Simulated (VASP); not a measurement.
Method: PBE GGA, VASP's PBE PAW potentials (set 64) (plane waves; VASP).

VASP input:

INCAR:
```
ALGO=Normal
DIPOL=0.5 0.5 0.5
EDIFF=1E-6
ENCUT=400
GGA=PE
IDIPOL=3
ISMEAR=1
ISPIN=2
LASPH=.TRUE.
LCHARG=.FALSE.
LDIPOL=.TRUE.
LMAXMIX=4
LORBIT=11
LREAL=Auto
LVHAR=.TRUE.
LWAVE=.FALSE.
MAGMOM=0.0 0.0 0.0 0.0 0.0 0.0 0.0 0.5 0.5 0.5 0.5 0.5 0.5 0.5 0.5 0.5 0.5 0.5 0.5 0.5 0.5 0.5 0.5 0.5 0.5 0.5 0.5 0.5
NELM=100
NELMIN=4
PREC=Normal
SIGMA=0.1
SYSTEM=Ni3Al(111) slab
```

File POSCAR:
```
Ni3Al(111) slab
1.0
  5.0443603585   0.0000000000   0.0000000000
 -2.5221801793   4.3685443870   0.0000000000
  0.0000000000   0.0000000000  29.4024433960
Al Ni
7 21
Cartesian
  0.0000000000   0.0000000000   8.5143935243
 -0.0000025222   2.9123643808  10.5743979632
  2.5221827014   1.4561800062  12.6435964667
  0.0000000000   0.0000000000  14.7012216980
 -0.0000025222   2.9123643808  16.7588469293
  2.5221827014   1.4561800062  18.8280454328
  0.0000000000   0.0000000000  20.8880498717
  1.2644776744   2.1823163704   8.5470216539
  2.5221801792   0.0039116462   8.5470216539
  3.7798826840   2.1823163704   8.5470216539
  3.7842144072   0.7275456326  10.5735100211
  2.5221776573   2.9134574898  10.5735100211
  1.2601409075   0.7275456326  10.5735100211
 -1.2617870087   3.6408560222  12.6365440642
  0.0000025222   1.4553723610  12.6365440642
  1.2617920529   3.6408560222  12.6365440642
  1.2610900896   2.1842721935  14.7012216980
  2.5221801792   0.0000000000  14.7012216980
 -1.2610900896   2.1842721935  14.7012216980
  3.7839671879   0.7276883648  16.7658993318
  2.5221776570   2.9131720260  16.7658993318
  1.2603881263   0.7276883648  16.7658993318
 -1.2620342280   3.6409987544  18.8289333749
  0.0000025219   1.4550868972  18.8289333749
  1.2620392717   3.6409987544  18.8289333749
  1.2577025048   2.1862280166  20.8554217421
 -0.0000000000   4.3646327408  20.8554217421
 -1.2577025048   2.1862280166  20.8554217421
```

KPOINTS:
```
Regular mesh
0
Gamma
 6 6 1
```

POTCAR, in this order: Al Ni (PBE.64 set). Program: vasp_std. Read from the step before: WAVECAR.

Output of the run:

### OUTCAR
```
 ion  position               nearest neighbor table
   1  0.000  0.000  0.290-  13 2.52  12 2.52  11 2.52   9 2.52   9 2.52   8 2.52  10 2.52   8 2.52
                            10 2.52
   2  0.333  0.667  0.360-  10 2.50   9 2.50   8 2.50  12 2.52  12 2.52  13 2.52  11 2.52  11 2.52
                            13 2.52  14 2.52  16 2.52  15 2.52
   3  0.667  0.333  0.430-  19 2.52  18 2.52  17 2.52  15 2.52  15 2.52  14 2.52  16 2.52  14 2.52
                            16 2.52  11 2.53  13 2.53  12 2.53
   4  0.000  0.000  0.500-  18 2.52  18 2.52  17 2.52  17 2.52  19 2.52  19 2.52  22 2.53  16 2.53
                            15 2.53  21 2.53  20 2.53  14 2.53
   5  0.333  0.667  0.570-  19 2.52  18 2.52  17 2.52  21 2.52  21 2.52  20 2.52  22 2.52  20 2.52
                            22 2.52  23 2.53  25 2.53  24 2.53
   6  0.667  0.333  0.640-  28 2.50  27 2.50  26 2.50  24 2.52  24 2.52  25 2.52  23 2.52  23 2.52
                            25 2.52  20 2.52  22 2.52  21 2.52
   7  0.000  0.000  0.710-  25 2.52  24 2.52  23 2.52  27 2.52  27 2.52  26 2.52  28 2.52  26 2.52
                            28 2.52
   8  0.500  0.500  0.291-  12 2.49  13 2.49   2 2.50  10 2.52   9 2.52   1 2.52   1 2.52  10 2.53
                             9 2.53
   9  0.500  0.001  0.291-  11 2.49  13 2.49   2 2.50  10 2.52   8 2.52   1 2.52   1 2.52  10 2.53
                             8 2.53
  10  0.999  0.500  0.291-  11 2.49  12 2.49   2 2.50   8 2.52   9 2.52   1 2.52   1 2.52   8 2.53
                             9 2.53
  11  0.833  0.167  0.360-   9 2.49  10 2.49  13 2.52  12 2.52   1 2.52   2 2.52   2 2.52  13 2.52
                            12 2.52  15 2.52  16 2.52   3 2.53
  12  0.833  0.667  0.360-   8 2.49  10 2.49  13 2.52  11 2.52   1 2.52   2 2.52   2 2.52  13 2.52
                            11 2.52  16 2.52  14 2.52   3 2.53
  13  0.333  0.167  0.360-   8 2.49   9 2.49  11 2.52  12 2.52   1 2.52   2 2.52   2 2.52  11 2.52
                            12 2.52  15 2.52  14 2.52   3 2.53
  14  0.167  0.833  0.430-  16 2.52  15 2.52   3 2.52   3 2.52  16 2.52  15 2.52  12 2.52  13 2.52
                             2 2.52   4 2.53  18 2.53  19 2.53
  15  0.167  0.333  0.430-  16 2.52  14 2.52   3 2.52   3 2.52  16 2.52  14 2.52  13 2.52  11 2.52
                             2 2.52   4 2.53  17 2.53  19 2.53
  16  0.667  0.833  0.430-  14 2.52  15 2.52   3 2.52   3 2.52  14 2.52  15 2.52  12 2.52  11 2.52
                             2 2.52   4 2.53  17 2.53  18 2.53
  17  0.500  0.500  0.500-   3 2.52   5 2.52  19 2.52  19 2.52   4 2.52   4 2.52  18 2.52  18 2.52
                            21 2.53  15 2.53  22 2.53  16 2.53
  18  0.500  0.000  0.500-   3 2.52   5 2.52   4 2.52   4 2.52  19 2.52  19 2.52  17 2.52  17 2.52
                            20 2.53  14 2.53  22 2.53  16 2.53
  19  0.000  0.500  0.500-   3 2.52   5 2.52  17 2.52  17 2.52  18 2.52  18 2.52   4 2.52   4 2.52
                            20 2.53  14 2.53  21 2.53  15 2.53
  20  0.833  0.167  0.570-  22 2.52  21 2.52   5 2.52   5 2.52  22 2.52  21 2.52  24 2.52  25 2.52
                             6 2.52   4 2.53  18 2.53  19 2.53
  21  0.833  0.667  0.570-  22 2.52  20 2.52   5 2.52   5 2.52  22 2.52  20 2.52  25 2.52  23 2.52
                             6 2.52   4 2.53  17 2.53  19 2.53
  22  0.333  0.167  0.570-  20 2.52  21 2.52   5 2.52   5 2.52  20 2.52  21 2.52  24 2.52  23 2.52
                             6 2.52   4 2.53  17 2.53  18 2.53
  23  0.167  0.833  0.640-  27 2.49  28 2.49  25 2.52  24 2.52   7 2.52   6 2.52   6 2.52  25 2.52
                            24 2.52  21 2.52  22 2.52   5 2.53
  24  0.167  0.333  0.640-  26 2.49  28 2.49  25 2.52  23 2.52   7 2.52   6 2.52   6 2.52  25 2.52
                            23 2.52  22 2.52  20 2.52   5 2.53
  25  0.667  0.833  0.640-  26 2.49  27 2.49  23 2.52  24 2.52   7 2.52   6 2.52   6 2.52  23 2.52
                            24 2.52  21 2.52  20 2.52   5 2.53
  26  0.500  0.500  0.709-  24 2.49  25 2.49   6 2.50  28 2.52  27 2.52   7 2.52   7 2.52  28 2.53
                            27 2.53
  27  0.500  0.999  0.709-  23 2.49  25 2.49   6 2.50  28 2.52  26 2.52   7 2.52   7 2.52  28 2.53
                            26 2.53
  28  0.001  0.500  0.709-  23 2.49  24 2.49   6 2.50  26 2.52  27 2.52   7 2.52   7 2.52  26 2.53
                            27 2.53
  LATTYP: Found a hexagonal cell.
 ALAT       =     5.0443603585
 C/A-ratio  =     5.8287753662
 Subroutine PRICEL returns:
 Original cell was already a primitive cell.
 Subroutine GETGRP returns: Found 12 space group operations
The static configuration has the point symmetry D_3d.
The dynamic configuration has the point symmetry D_3d.
The overall configuration has the point symmetry D_3d.
 Subroutine INISYM returns: Found 12 space group operations
 Subroutine IBZKPT returns following result:
 Found      7 irreducible k-points:

 Following reciprocal coordinates:
            Coordinates               Weight
  0.000000  0.000000  0.000000      1.000000
  0.166667  0.000000  0.000000      6.000000
  0.333333 -0.000000  0.000000      6.000000
...
```

### OSZICAR
```
       N       E                     dE             d eps       ncg     rms          rms(c)
DAV:   1    -0.148159771284E+03   -0.14816E+03   -0.68198E-06  2898   0.333E-02    0.268E-02
DAV:   2    -0.148160291753E+03   -0.52047E-03   -0.11151E-03  5083   0.444E-01    0.334E-01
DAV:   3    -0.148159700360E+03    0.59139E-03   -0.89872E-04  4846   0.403E-01    0.122E-02
DAV:   4    -0.148159760925E+03   -0.60566E-04   -0.50573E-06  3985   0.165E-02    0.386E-03
DAV:   5    -0.148159767055E+03   -0.61295E-05   -0.93738E-07  2677   0.754E-03    0.298E-03
DAV:   6    -0.148159767329E+03   -0.27405E-06   -0.29495E-07  2403   0.484E-03
   1 F= -.14815977E+03 E0= -.14816009E+03  d E =0.970662E-03  mag=     4.3455
```

File OUTCAR:
```
------------------------ aborting loop because EDIFF is reached ----------------------------------------
  FORCE on cell =-STRESS in cart. coord.  units (eV):
  Direction    XX          YY          ZZ          XY          YZ          ZX
  --------------------------------------------------------------------------------------
  Total       -6.2586546     -6.2586551     -3.1014605      0.0000000      0.0000000      0.0000000
  in kB      -15.4762340    -15.4762353     -7.6692088      0.0000000      0.0000000      0.0000000
  external PRESSURE =     -12.8738927 kB  Pullay stress =       0.0000000 kB
  volume of cell :      647.93
      direct lattice vectors                 reciprocal lattice vectors
     5.044360358  0.000000000  0.000000000     0.198241190  0.114454600  0.000000000
    -2.522180179  4.368544387  0.000000000     0.000000000  0.228909200  0.000000000
     0.000000000  0.000000000 29.402443396     0.000000000  0.000000000  0.034010779
 POSITION                                       TOTAL-FORCE (eV/Angst)
 -----------------------------------------------------------------------------------
      0.00000      0.00000      8.51439         0.000000     -0.000000     -0.075985
     -0.00000      2.91236     10.57440         0.000000     -0.000000      0.071690
      2.52218      1.45618     12.64360         0.000000     -0.000000     -0.025686
      0.00000      0.00000     14.70122         0.000000     -0.000000     -0.000000
     -0.00000      2.91236     16.75885         0.000000     -0.000000      0.025686
      2.52218      1.45618     18.82805         0.000000     -0.000000     -0.071690
      0.00000      0.00000     20.88805         0.000000     -0.000000      0.075985
      1.26448      2.18232      8.54702         0.004163     -0.002404      0.076748
      2.52218      0.00391      8.54702        -0.000000      0.004807      0.076748
      3.77988      2.18232      8.54702        -0.004163     -0.002404      0.076748
      3.78421      0.72755     10.57351         0.015427     -0.008907      0.021898
      2.52218      2.91346     10.57351        -0.000000      0.017813      0.021898
      1.26014      0.72755     10.57351        -0.015427     -0.008907      0.021898
     -1.26179      3.64086     12.63654         0.002637     -0.001523     -0.032026
      0.00000      1.45537     12.63654        -0.000000      0.003045     -0.032026
      1.26179      3.64086     12.63654        -0.002637     -0.001523     -0.032026
      1.26109      2.18427     14.70122         0.000000     -0.000000     -0.000000
      2.52218      0.00000     14.70122         0.000000     -0.000000     -0.000000
     -1.26109      2.18427     14.70122         0.000000     -0.000000     -0.000000
      3.78397      0.72769     16.76590        -0.002637      0.001523      0.032026
      2.52218      2.91317     16.76590         0.000000     -0.003045      0.032026
      1.26039      0.72769     16.76590         0.002637      0.001523      0.032026
     -1.26203      3.64100     18.82893        -0.015427      0.008907     -0.021898
      0.00000      1.45509     18.82893         0.000000     -0.017813     -0.021898
      1.26204      3.64100     18.82893         0.015427      0.008907     -0.021898
      1.25770      2.18623     20.85542        -0.004163      0.002404     -0.076748
     -0.00000      4.36463     20.85542         0.000000     -0.004807     -0.076748
     -1.25770      2.18623     20.85542         0.004163      0.002404     -0.076748
 -----------------------------------------------------------------------------------
    total drift:                                0.000000      0.000000      0.000000
  FREE ENERGIE OF THE ION-ELECTRON SYSTEM (eV)
  ---------------------------------------------------
  free  energy   TOTEN  =      -148.1597673287 eV

  energy  without entropy=     -148.1607379912  energy(sigma->0) =     -148.16009088

 total charge

# of ion       s       p       d       tot
------------------------------------------
    1        0.434   0.361   0.000   0.795
    2        0.403   0.393   0.000   0.796
    3        0.408   0.391   0.000   0.799
    4        0.408   0.390   0.000   0.797
    5        0.408   0.391   0.000   0.799
    6        0.403   0.393   0.000   0.796
    7        0.434   0.361   0.000   0.795
    8        0.477   0.392   8.379   9.248
    9        0.477   0.392   8.379   9.248
   10        0.477   0.392   8.379   9.248
   11        0.489   0.508   8.382   9.378
   12        0.489   0.508   8.382   9.378
   13        0.489   0.508   8.382   9.378
   14        0.489   0.511   8.372   9.372
   15        0.489   0.511   8.372   9.372
   16        0.489   0.511   8.372   9.372
   17        0.490   0.510   8.376   9.376
   18        0.490   0.510   8.376   9.376
   19        0.490   0.510   8.376   9.376
   20        0.489   0.511   8.372   9.372
   21        0.489   0.511   8.372   9.372
   22        0.489   0.511   8.372   9.372
   23        0.489   0.508   8.382   9.378
   24        0.489   0.508   8.382   9.378
   25        0.489   0.508   8.382   9.378
   26        0.477   0.392   8.379   9.248
   27        0.477   0.392   8.379   9.248
   28        0.477   0.392   8.379   9.248
--------------------------------------------------
tot         13.098  12.674 175.925 201.697

 magnetization (x)

# of ion       s       p       d       tot
------------------------------------------
    1       -0.002  -0.009   0.000  -0.011
    2       -0.001  -0.008   0.000  -0.009
    3       -0.002  -0.009   0.000  -0.011
    4       -0.001  -0.008   0.000  -0.009
    5       -0.002  -0.009   0.000  -0.011
    6       -0.001  -0.008   0.000  -0.009
    7       -0.002  -0.009   0.000  -0.011
    8       -0.002  -0.005   0.204   0.197
    9       -0.002  -0.005   0.204   0.197
   10       -0.002  -0.005   0.204   0.197
   11       -0.003  -0.010   0.263   0.249
   12       -0.003  -0.010   0.263   0.249
   13       -0.003  -0.010   0.263   0.249
   14       -0.003  -0.012   0.248   0.233
   15       -0.003  -0.012   0.248   0.233
   16       -0.003  -0.012   0.248   0.233
   17       -0.004  -0.012   0.235   0.220
   18       -0.004  -0.012   0.235   0.220
   19       -0.004  -0.012   0.235   0.220
   20       -0.003  -0.012   0.248   0.233
   21       -0.003  -0.012   0.248   0.233
...
```
(Selected blocks of OUTCAR.)

The run did not end as a converged relaxation.

The cell is a thin slab with vacuum, built from Ni3Al (L1_2): (111) face.
